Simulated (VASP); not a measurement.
# YBeO3 (P1) in VASP: a series of runs, part 2 of 2

VASP 6.6.1. Earlier steps stand in the parts before.

### 4 Single point, PBE

File INCAR:

```
SYSTEM = YBeO3
PREC = Accurate ; ENCUT = 520
EDIFF = 1E-6 ; ISMEAR = -1
SIGMA = 0.05 ; LREAL = .False.
LASPH = .True. ; NELM = 100
ALGO = Fast ; ISIF = 2
LWAVE = .False. ; LCHARG = .False.
GGA = PE ; NBANDS = 42
```

File KPOINTS:

```
Automatic mesh
0
Gamma
  5 5 2
  0 0 0
```

File POSCAR:

```
YBeO3
1.0
    1.7122600000      3.1260400000     -0.0095230000
   -1.7691130000      3.1588640000      0.0059710000
   -0.0442930000     -0.0058640000     10.3232900000
Y Be O
2 2 6
Direct
    0.0186350661      0.9727332642      0.9860252179
    0.9925454133      0.0069758835      0.5214070666
    0.4357515900      0.1847173759      0.2518706454
    0.6553984339      0.5429734235      0.7564667141
    0.9248948118      1.1932307079      0.2608636387
    1.0376083089      0.9885577497      0.7383296861
    0.3106625636      0.3446724848      0.0741992524
    0.6299405883      0.7128106466      0.6045987018
    0.3254970257      0.3875709224      0.4156814855
    0.6347753468      0.6861488779      0.8951422435
```

Potentials or basis: VASP PAW PBE potentials, release 64 (Y_sv, Be, O).

Command:

```sh
cat potpaw_PBE.64/Y_sv/POTCAR potpaw_PBE.64/Be/POTCAR potpaw_PBE.64/O/POTCAR > POTCAR
mpirun -np 1 vasp_std > vasp.out
```

OUTCAR:

```text
SYSTEM = YBeO3
   PREC = Accurate
   ENCUT = 520
   EDIFF = 1E-6
   ISMEAR = -1
   LREAL = .False.
   LASPH = .True.
   NELM = 100
   ISIF = 2
   GGA = PE

 ion  position               nearest neighbor table
   1  0.019  0.973  0.986-  10 2.10   7 2.13   7 2.28  10 2.31   7 2.33  10 2.38   6 2.56   5 2.92
                             4 2.94   4 3.09   3 3.29
   2  0.993  0.007  0.521-   8 2.11   9 2.20   8 2.24   6 2.24   9 2.29   8 2.34   9 2.50   5 2.75
                             4 2.95   4 3.16   3 3.27
   3  0.436  0.185  0.252-   5 1.76   9 1.81   5 1.81   7 1.90   2 3.27   1 3.29
   4  0.655  0.543  0.756-  10 1.51   8 1.67   6 1.74   6 1.93   1 2.94   2 2.95   1 3.09   2 3.16

   5  0.925  0.193  0.261-   3 1.76   3 1.81   2 2.75   1 2.92
   6  0.038  0.989  0.738-   4 1.74   4 1.93   2 2.24   1 2.56
   7  0.311  0.345  0.074-   3 1.90   1 2.13   1 2.28   1 2.33
   8  0.630  0.713  0.605-   4 1.67   2 2.11   2 2.24   2 2.34
   9  0.325  0.388  0.416-   3 1.81   2 2.20   2 2.29   2 2.50
  10  0.635  0.686  0.895-   4 1.51   1 2.10   1 2.31   1 2.38

  LATTYP: Found a triclinic cell.
 ALAT       =     3.4815622132
 B/A-ratio  =     1.0399145900
 C/A-ratio  =     2.9651593321
[... 215 lines left out ...]
      6     -17.3805      2.00000
[... 1069 lines left out ...]
     41      10.9370      0.00000
     42      11.4418      0.00000

 [... further k-points ...]

------------------------ aborting loop because EDIFF is reached ----------------------------------------

  FORCE on cell =-STRESS in cart. coord.  units (eV):
  Direction    XX          YY          ZZ          XY          YZ          ZX
  --------------------------------------------------------------------------------------
  -------------------------------------------------------------------------------------
  Total        7.3748475      3.5552755      0.8744525      1.5207615      0.6457900      0.8358547
  in kB      104.6337492     50.4419652     12.4066621     21.5764434      9.1624168     11.8590396
  external PRESSURE =      55.8274588 kB  Pullay stress =       0.0000000 kB

 VOLUME and BASIS-vectors are now :
 -----------------------------------------------------------------------------
  energy-cutoff  :      520.00
  volume of cell :      112.93
      direct lattice vectors                 reciprocal lattice vectors
     1.712260000  3.126040000 -0.009523000     0.288773729  0.161724408  0.001330875
    -1.769113000  3.158864000  0.005971000    -0.285772257  0.156525692 -0.001137219
    -0.044293000 -0.005864000 10.323290000     0.000431678  0.000058652  0.096870229

 POSITION                                       TOTAL-FORCE (eV/Angst)
 -----------------------------------------------------------------------------------
     -1.73264      3.12520     10.18466        -1.661625     -0.229136      0.155504
      1.66406      3.12172      5.37323        -1.059917     -0.005599     -1.084101
      0.40818      1.94420      2.59709        -1.729911      0.757710      0.354232
      0.12813      3.75954      7.80623        -0.045567      0.318210     -1.493659
      1.23026      3.50012      2.68532         0.368603     -0.460619     -0.730893
     -1.71718      3.23596      7.62754        -1.399019     -0.629203      1.203077
     -0.08112      2.05948      0.76508         1.256228     -0.383198      2.129358
     -0.20920      4.21735      6.23971         1.828695      0.685737      0.481673
     -0.14673      2.23936      4.29042         0.732816     -0.870317     -1.060234
     -0.16662      4.14654      9.23887         1.709697      0.816416      0.045043
 -----------------------------------------------------------------------------------
    total drift:                                0.000917     -0.000702      0.000229

  FREE ENERGIE OF THE ION-ELECTRON SYSTEM (eV)
  ---------------------------------------------------
  free  energy   TOTEN  =       -73.6327646811 eV

  energy  without entropy=      -73.5595547289  energy(sigma->0) =      -73.59615971
```

OSZICAR:

```text
N       E                     dE             d eps       ncg     rms          rms(c)
DAV:   1     0.392547791458E+03    0.39255E+03   -0.33084E+04  2184   0.146E+03
DAV:   2    -0.521819491299E+02   -0.44473E+03   -0.42789E+03  2740   0.354E+02
DAV:   3    -0.827848301408E+02   -0.30603E+02   -0.30295E+02  3096   0.907E+01
[... 16 lines left out ...]
RMM:  20    -0.736327484559E+02   -0.26139E-05   -0.37628E-04  4097   0.618E-02    0.240E-02
RMM:  21    -0.736327576789E+02   -0.92230E-05   -0.13906E-04  4000   0.335E-02    0.124E-02
RMM:  22    -0.736327633825E+02   -0.57036E-05   -0.50897E-05  3743   0.206E-02    0.108E-02
RMM:  23    -0.736327639814E+02   -0.59891E-06   -0.20094E-05  3335   0.140E-02    0.308E-03
RMM:  24    -0.736327646811E+02   -0.69972E-06   -0.85305E-06  2856   0.898E-03
   1 F= -.73632765E+02 E0= -.73596160E+02  d E =-.732100E-01
```

stdout:

```text
POSCAR found type information on POSCAR Y BeO
 POSCAR found :  3 types and      10 ions
 scaLAPACK will be used
 LDA part: xc-table for (Slater+PW92), standard interpolation
 POSCAR, INCAR and KPOINTS ok, starting setup
 FFT: planning ... GRIDC
 FFT: planning ... GRID_SOFT
 FFT: planning ... GRID
 WAVECAR not read
 entering main loop
WARNING in EDDRMM: call to ZHEGV failed, returncode =   6  3     30
WARNING in EDDRMM: call to ZHEGV failed, returncode =   6  3     25
WARNING in EDDRMM: call to ZHEGV failed, returncode =   6  3     26
WARNING in EDDRMM: call to ZHEGV failed, returncode =   6  3     28
WARNING in EDDRMM: call to ZHEGV failed, returncode =   6  3     26
```

It took 3.4 min on 1 thread of Intel Xeon Platinum 8488C (Sapphire Rapids), shared host; peak memory 0.32 GiB.

What came out:

```
Free energy            : -73.6328 eV
Pressure               : 5.6 GPa
Largest force          : 2.502 eV/Å
Band gap on the k mesh : none (metal or under the smearing width)
```

Forces in eV/Å, atoms in the order of the input:
```
Y   -1.662 -0.229  0.156
Y   -1.060 -0.006 -1.084
Be  -1.730  0.758  0.354
Be  -0.046  0.318 -1.494
O    0.369 -0.461 -0.731
O   -1.399 -0.629  1.203
O    1.256 -0.383  2.129
O    1.829  0.686  0.482
O    0.733 -0.870 -1.060
O    1.710  0.816  0.045
```

Levels at points of the mesh, in eV from the Fermi level:
```
           k point  band 28  band 29  band 30  band 31  band 32  band 33  band 34  band 35
(0.00, 0.00, 0.00)    -0.87    -0.71    -0.32    -0.15    -0.01     5.05     6.12     6.35
(0.00, 0.00, 0.50)    -0.63    -0.52    -0.33    -0.30    -0.17     5.31     5.90     6.27
```

Caveat: the k mesh is coarse (spacing up to 0.42 Å⁻¹), so the values aren't converged; forces of over 1 eV/Å show positions far from the minimum, so gaps and moduli don't describe the material at rest.
